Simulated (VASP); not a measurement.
Consider the following.

```xyz
6
Lattice="4.5535 0.0000 0.0000 -2.2767 3.9434 0.0000 0.0000 0.0000 10.4519" Properties=species:S:1:pos:R:3 pbc="T T T"
Cd    -1.1243     1.9474     6.9680
Cd     1.1524     1.9960     0.0000
Cd     2.2487     0.0000     3.4840
Te    -1.1318     1.9604     1.7420
Te     1.1449     1.9830     5.2260
Te     2.2637     0.0000     8.7099
```

Level of theory: r2SCAN meta-GGA, VASP's PBE PAW potentials (set 64) (plane waves; VASP). Settings: 400 eV cut-off, 6×6×3 Γ-centred mesh, tetrahedra with Blöchl corrections, potentials Cd Te.

The cores are frozen, which limits the accuracy of field gradients.

**Question.** Give the principal components of the electric field gradient (V/Å²) and the asymmetry η at each nucleus.

**Answer.** 
```csv
atom,Vxx,Vyy,Vzz,η
Cd1,-56.5,-20.9,77.4,0.46
Cd2,-56.5,-20.9,77.4,0.46
Cd3,-56.5,-20.9,77.4,0.46
Te4,92.5,21.2,-113.6,0.63
Te5,92.5,21.2,-113.6,0.63
Te6,92.5,21.2,-113.6,0.63
```

The structure comes from a computed database's CdTe entry (P3_121); how it stands against other phases isn't given here. It was relaxed first.
